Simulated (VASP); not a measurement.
```
CELL_PARAMETERS angstrom
      3.56409     0.00000     0.01782
      0.00000     3.56409     0.00000
      0.01782     0.00000     3.56409
ATOMIC_POSITIONS crystal
  Al 0.00000 0.00000 0.00000
  Ni 0.00000 0.50000 0.50000
  Ni 0.50000 0.00000 0.50000
  Ni 0.50000 0.50000 0.00000
```
Starting moments (μB, in the order of the record's atoms Al Ni Ni Ni): 0.0 0.3 0.3 0.3.

Computed with PBE GGA, VASP's PBE PAW potentials (set 64) (plane waves; VASP). Settings: 480 eV cut-off, 8×8×8 Γ-centred mesh, first-order Methfessel-Paxton smearing of 0.10 eV, potentials Al Ni.

Q: Predict the cell moment, energy per atom (σ→0), band gap (on the k-mesh) with the smallest direct gap where there is one.

A: 
The band gap (on the k-mesh) is none (metal, semimetal or under 0.01 eV) and the cell moment is 0.75 μB. The energy per atom (σ→0) is -5.473 eV/atom.

Q: Give the moment on each site (PAW-sphere projection).

A: 
```csv
site,moment (μB)
Al1,-0.01
Ni2,0.27
Ni3,0.27
Ni4,0.27
```

Total energies compare only between runs with the same potentials, cut-off and functional.

The compound is Ni3Al in the L1_2 structure. This cell was strained or had an atom moved on purpose.
